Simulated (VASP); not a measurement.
# BaS in VASP: how settings move the PBE single point, part 2 of 2

The system is BaS, a lower-symmetry cell derived from the zincblende prototype, a generated structure that needn't be the ground state.

VASP 6.6.1, plane waves, PAW; reference level PBE.

### Step 5. Variant 3

Contents of INCAR:

```
ENCUT = 520.000000
SIGMA = 0.020000
EDIFF = 1.00e-07
GGA = PE
PREC = Accurate
IBRION = -1
ISIF = 2
ISMEAR = -1
NELM = 120
NSW = 0
LASPH = .TRUE.
LCHARG = .FALSE.
LWAVE = .FALSE.
LREAL = .FALSE.
NBANDS = 10
```

Contents of KPOINTS:

```
KPOINTS created by Atomic Simulation Environment
0
Gamma
6 6 6
0 0 0
```

Contents of POSCAR:

```
Ba S
 1.0000000000000000
    -0.3439649086000000    3.3739416861999998    3.3739416861999998
     3.3739416861999998   -0.3439649086000000    3.3739416861999998
     3.3739416861999998    3.3739416861999998   -0.3439649086000000
 Ba  S
   1   1
Cartesian
 -0.0753922433324558 -0.0753922433324558 -0.0753922433324558
  1.6763718592824557  1.6763718592824557  1.6763718592824555
```

The run is started by

```bash
$ mpirun -np 1 vasp_std
```

Standard output, without the iteration lines:

```text
POSCAR found type information on POSCAR BaS
 POSCAR found :  2 types and       2 ions
 LDA part: xc-table for (Slater+PW92), standard interpolation
 POSCAR, INCAR and KPOINTS ok, starting setup
 FFT: planning ... GRIDC
 FFT: planning ... GRID_SOFT
 FFT: planning ... GRID
 WAVECAR not read
 entering main loop
```

OSZICAR:

```text
N       E                     dE             d eps       ncg     rms          rms(c)
DAV:   1     0.999534921768E+02    0.99953E+02   -0.65734E+03   640   0.132E+03
DAV:   2    -0.395701630244E+01   -0.10391E+03   -0.10009E+03   922   0.216E+02
DAV:   3    -0.104868450296E+02   -0.65298E+01   -0.64991E+01   772   0.655E+01
DAV:   4    -0.106677994981E+02   -0.18095E+00   -0.18078E+00   932   0.106E+01
DAV:   5    -0.106701959162E+02   -0.23964E-02   -0.23960E-02   754   0.120E+00    0.492E+00
DAV:   6    -0.969269361584E+01    0.97750E+00   -0.25652E+00   694   0.948E+00    0.336E+00
DAV:   7    -0.965833870997E+01    0.34355E-01   -0.55976E-01   954   0.451E+00    0.266E+00
DAV:   8    -0.966495017004E+01   -0.66115E-02   -0.28160E-02   824   0.135E+00    0.109E+00
DAV:   9    -0.967942127652E+01   -0.14471E-01   -0.18769E-02   652   0.139E+00    0.398E-01
DAV:  10    -0.968371124390E+01   -0.42900E-02   -0.41412E-03   682   0.484E-01    0.589E-02
DAV:  11    -0.968430137447E+01   -0.59013E-03   -0.61239E-04   692   0.178E-01    0.297E-02
DAV:  12    -0.968436080520E+01   -0.59431E-04   -0.52865E-05   718   0.549E-02    0.123E-02
DAV:  13    -0.968437965608E+01   -0.18851E-04   -0.20622E-05   670   0.350E-02    0.200E-03
DAV:  14    -0.968438139758E+01   -0.17415E-05   -0.29284E-06   714   0.131E-02    0.161E-03
DAV:  15    -0.968438140035E+01   -0.27726E-08   -0.15547E-07   648   0.325E-03
   1 F= -.96843814E+01 E0= -.96843814E+01  d E =-.316693E-12
```

From OUTCAR:

```text
k-points           NKPTS =     32   k-points in BZ     NKDIM =     32   number of bands    NBANDS=     10

   NELECT =      16.0000    total number of electrons

   dimension x,y,z NGX =    36 NGY =   36 NGZ =   36
   dimension x,y,z NGXF=    72 NGYF=   72 NGZF=   72

  energy-cutoff  :      520.00
  volume of cell :       88.52
      direct lattice vectors                 reciprocal lattice vectors
    -0.343964909  3.373941686  3.373941686    -0.127260912  0.141707652  0.141707652
     3.373941686 -0.343964909  3.373941686     0.141707652 -0.127260912  0.141707652
     3.373941686  3.373941686 -0.343964909     0.141707652  0.141707652 -0.127260912

 k-points in reciprocal lattice and weights: KPOINTS created by Atomic Simulation Env
   0.00000000  0.00000000  0.00000000       0.005
   0.16666667  0.00000000  0.00000000       0.028
   0.33333333 -0.00000000 -0.00000000       0.028
   0.50000000 -0.00000000 -0.00000000       0.014
   0.16666667  0.16666667  0.00000000       0.028
   0.33333333  0.16666667 -0.00000000       0.056
   0.50000000  0.16666667 -0.00000000       0.056
  -0.33333333  0.16666667  0.00000000       0.056
[... 24 more k-points ...]

 E-fermi :   0.3239

 k-point     1 :       0.0000    0.0000    0.0000
  band No.  band energies     occupation
      1     -26.4543      2.00000
      2     -11.6487      2.00000
      3     -11.6112      2.00000
      4     -11.6112      2.00000
      5     -10.0402      2.00000
      6      -0.8862      2.00000
      7      -0.8862      2.00000
      8      -0.5529      2.00000
      9       2.4682      0.00000
     10       4.7119      0.00000

 k-point     2 :       0.1667    0.0000    0.0000
  band No.  band energies     occupation
      1     -26.4513      2.00000
      2     -11.8026      2.00000
      3     -11.6247      2.00000
      4     -11.6155      2.00000
      5      -9.8712      2.00000
      6      -0.9555      2.00000
      7      -0.7961      2.00000
      8      -0.5385      2.00000
      9       3.0038      0.00000
     10       4.4289      0.00000

 k-point     3 :       0.3333   -0.0000   -0.0000
  band No.  band energies     occupation
      1     -26.4454      2.00000
      2     -12.0573      2.00000
      3     -11.6380      2.00000
      4     -11.6241      2.00000
      5      -9.6044      2.00000
      6      -0.9836      2.00000
      7      -0.6100      2.00000
      8      -0.4997      2.00000
      9       3.9050      0.00000
     10       4.1587      0.00000

 k-point     4 :       0.5000   -0.0000   -0.0000
  band No.  band energies     occupation
      1     -26.4424      2.00000
      2     -12.1649      2.00000
      3     -11.6442      2.00000
      4     -11.6284      2.00000
      5      -9.4933      2.00000
      6      -0.9370      2.00000
      7      -0.5144      2.00000
      8      -0.4941      2.00000
      9       4.0945      0.00000
     10       4.1552      0.00000

[... the tables of k-points 5 to 32 left out ...]

  Total       -0.3549958     -0.3549958     -0.3549958      0.3024546      0.3024546      0.3024546
  in kB       -6.4252659     -6.4252659     -6.4252659      5.4742926      5.4742926      5.4742926
  external PRESSURE =      -6.4252659 kB  Pullay stress =       0.0000000 kB

 POSITION                                       TOTAL-FORCE (eV/Angst)
 -----------------------------------------------------------------------------------
      6.32853      6.32853      6.32853         0.003762      0.003762      0.003762
      1.67637      1.67637      1.67637        -0.003762     -0.003762     -0.003762
 -----------------------------------------------------------------------------------
    total drift:                                0.000064      0.000064      0.000064

  FREE ENERGIE OF THE ION-ELECTRON SYSTEM (eV)
  ---------------------------------------------------
  free  energy   TOTEN  =        -9.6843814004 eV

  energy  without entropy=       -9.6843814004  energy(sigma->0) =       -9.68438140
```

It took 25 s on 1 MPI rank of Intel Xeon Platinum 8488C, shared host; peak memory 0.21 GiB.

Changed: NBANDS = 10. The run ends normally. Against the reference the energy moves by less than 0.1 meV/atom.

### Step 6. Variant 4

Contents of INCAR:

```
ENCUT = 520.000000
SIGMA = 0.020000
EDIFF = 1.00e-07
GGA = PE
PREC = Accurate
IBRION = -1
ISIF = 2
ISMEAR = -1
NBANDS = 15
NSW = 0
LASPH = .TRUE.
LCHARG = .FALSE.
LWAVE = .FALSE.
LREAL = .FALSE.
NELM = 50
```

Contents of KPOINTS:

```
KPOINTS created by Atomic Simulation Environment
0
Gamma
1 1 1
0 0 0
```

Contents of POSCAR:

```
Ba S
 1.0000000000000000
    -0.3439649086000000    3.3739416861999998    3.3739416861999998
     3.3739416861999998   -0.3439649086000000    3.3739416861999998
     3.3739416861999998    3.3739416861999998   -0.3439649086000000
 Ba  S
   1   1
Cartesian
 -0.0753922433324558 -0.0753922433324558 -0.0753922433324558
  1.6763718592824557  1.6763718592824557  1.6763718592824555
```

The run is started by

```bash
$ mpirun -np 1 vasp_std
```

Printed to the terminal (iteration lines stand in OSZICAR):

```text
POSCAR found type information on POSCAR BaS
 POSCAR found :  2 types and       2 ions
 LDA part: xc-table for (Slater+PW92), standard interpolation
 POSCAR, INCAR and KPOINTS ok, starting setup
 FFT: planning ... GRIDC
 FFT: planning ... GRID_SOFT
 FFT: planning ... GRID
 WAVECAR not read
 entering main loop
```

OSZICAR:

```text
N       E                     dE             d eps       ncg     rms          rms(c)
DAV:   1     0.919094815493E+02    0.91909E+02   -0.64678E+03    30   0.885E+02
DAV:   2    -0.365108834616E+01   -0.95561E+02   -0.87018E+02    37   0.177E+02
DAV:   3    -0.109221789969E+02   -0.72711E+01   -0.72119E+01    44   0.499E+01
DAV:   4    -0.112197792735E+02   -0.29760E+00   -0.29759E+00    38   0.987E+00
DAV:   5    -0.112206810534E+02   -0.90178E-03   -0.90178E-03    37   0.676E-01    0.600E+00
DAV:   6    -0.102764692180E+02    0.94421E+00   -0.11114E+00    30   0.564E+00    0.462E+00
DAV:   7    -0.102407637896E+02    0.35705E-01   -0.38479E-01    37   0.318E+00    0.252E+00
DAV:   8    -0.102936653207E+02   -0.52902E-01   -0.54359E-02    30   0.169E+00    0.388E-01
DAV:   9    -0.103085735335E+02   -0.14908E-01   -0.14486E-02    30   0.838E-01    0.342E-01
DAV:  10    -0.103111829865E+02   -0.26095E-02   -0.14103E-03    30   0.308E-01    0.152E-01
DAV:  11    -0.103107057216E+02    0.47726E-03   -0.32527E-04    30   0.137E-01    0.399E-02
DAV:  12    -0.103106812409E+02    0.24481E-04   -0.41643E-05    30   0.406E-02    0.200E-02
DAV:  13    -0.103106778697E+02    0.33711E-05   -0.63291E-06    30   0.170E-02    0.763E-03
DAV:  14    -0.103106778332E+02    0.36559E-07   -0.72164E-07    37   0.581E-03
   1 F= -.10310678E+02 E0= -.10310678E+02  d E =-.115991E-10
```

Parts of OUTCAR:

```text
k-points           NKPTS =      1   k-points in BZ     NKDIM =      1   number of bands    NBANDS=     15

   NELECT =      16.0000    total number of electrons

   dimension x,y,z NGX =    36 NGY =   36 NGZ =   36
   dimension x,y,z NGXF=    72 NGYF=   72 NGZF=   72

  energy-cutoff  :      520.00
  volume of cell :       88.52
      direct lattice vectors                 reciprocal lattice vectors
    -0.343964909  3.373941686  3.373941686    -0.127260912  0.141707652  0.141707652
     3.373941686 -0.343964909  3.373941686     0.141707652 -0.127260912  0.141707652
     3.373941686  3.373941686 -0.343964909     0.141707652  0.141707652 -0.127260912

 k-points in reciprocal lattice and weights: KPOINTS created by Atomic Simulation Env
   0.00000000  0.00000000  0.00000000       1.000

 E-fermi :   0.0873

 k-point     1 :       0.0000    0.0000    0.0000
  band No.  band energies     occupation
      1     -26.0759      2.00000
      2     -11.2926      2.00000
      3     -11.2621      2.00000
      4     -11.2621      2.00000
      5      -9.9429      2.00000
      6      -0.7819      2.00000
      7      -0.7819      2.00000
      8      -0.4172      2.00000
      9       2.6265      0.00000
     10       4.9441      0.00000
     11       4.9441      0.00000
     12       6.4315      0.00000
     13       7.0282      0.00000
     14       7.0282      0.00000
     15       8.8341      0.00000

  Total       -3.2802914     -3.2802914     -3.2802914      1.3740538      1.3740538      1.3740538
  in kB      -59.3718058    -59.3718058    -59.3718058     24.8697585     24.8697585     24.8697585
  external PRESSURE =     -59.3718058 kB  Pullay stress =       0.0000000 kB

 POSITION                                       TOTAL-FORCE (eV/Angst)
 -----------------------------------------------------------------------------------
      6.32853      6.32853      6.32853         1.009344      1.009344      1.009344
      1.67637      1.67637      1.67637        -1.009344     -1.009344     -1.009344
 -----------------------------------------------------------------------------------
    total drift:                                0.000076      0.000076      0.000076

  FREE ENERGIE OF THE ION-ELECTRON SYSTEM (eV)
  ---------------------------------------------------
  free  energy   TOTEN  =       -10.3106778332 eV

  energy  without entropy=      -10.3106778332  energy(sigma->0) =      -10.31067783
```

Run time: 6.5 s. Hardware: 1 MPI rank of Intel Xeon Platinum 8488C, shared host; peak memory 0.2 GiB.

Changed: mesh 1×1×1. The run ends normally. Against the reference the energy moves by -313.1 meV/atom; the pressure goes from -0.6 to -5.9 GPa, the gap on the mesh goes from 2.67 to 3.04 eV.

One k-point can't sample the Brillouin zone of so small a cell. The result is off the reference.

Fix: use a mesh fitted to the cell.

### Step 7. Comparison

What follows sums up all 2 parts.

| run | changed | ending | energy change (meV/atom) | pressure (GPa) | gap on the mesh (eV; negative: overlap) | electronic steps | time | usable |
| --- | --- | --- | --- | --- | --- | --- | --- | --- |
| ref. | – | converged | 0 | -0.6 | 2.67 | 16 | 42 s | yes |
| 1 | ENCUT = 200, NELM = 64, mesh 3×3×3 | converged | 7.3 | -2.1 | 2.72 | 15 | 4.8 s | no |
| 2 | ISYM = 0, NBANDS = 20, mesh 4×4×4 | converged | 0.1 | -0.6 | 2.66 | 16 | 56 s | yes |
| 3 | NBANDS = 10 | converged | 0.0 | -0.6 | 2.67 | 15 | 25 s | yes |
| 4 | mesh 1×1×1 | converged | -313.1 | -5.9 | 3.04 | 14 | 6.5 s | no |

**Reading.** Of 4 altered inputs, 2 ended normally on a faulty or unsound input, 2 gave usable results. Among the usable ones with comparable energies, «ISYM = 0, NBANDS = 20, mesh 4×4×4» moves the energy most, by 0.1 meV/atom.
